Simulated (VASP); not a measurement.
Consider the following.

```
CELL_PARAMETERS angstrom
      3.93615     0.00000     0.00000
      0.00000     3.93615     0.00000
      0.00000     0.00000     3.93615
ATOMIC_POSITIONS crystal
  Tl 0.00000 0.00000 0.00000
  Br 0.50000 0.50000 0.50000
```

All values below come from HSEsol screened hybrid, VASP's PBE PAW potentials (set 64) (plane waves; VASP). Settings: 520 eV cut-off, 6×6×6 Γ-centred mesh, Gaussian smearing of 0.050 eV, potentials Tl_d Br.

Q: Give the energy at these volumes per atom, relative to the lowest: 30.17, 31.17, 32.16, 33.16, 34.15 Å³.

A: 0.0, 1.1, 6.8, 17.0, 29.6 meV/atom. A third-order Birch-Murnaghan fit gives B0 = 29.5 GPa and B0′ = 6.9.

The compound is TlBr in the CsCl type structure. It was relaxed first. The cell's shape comes from a PBE relaxation.
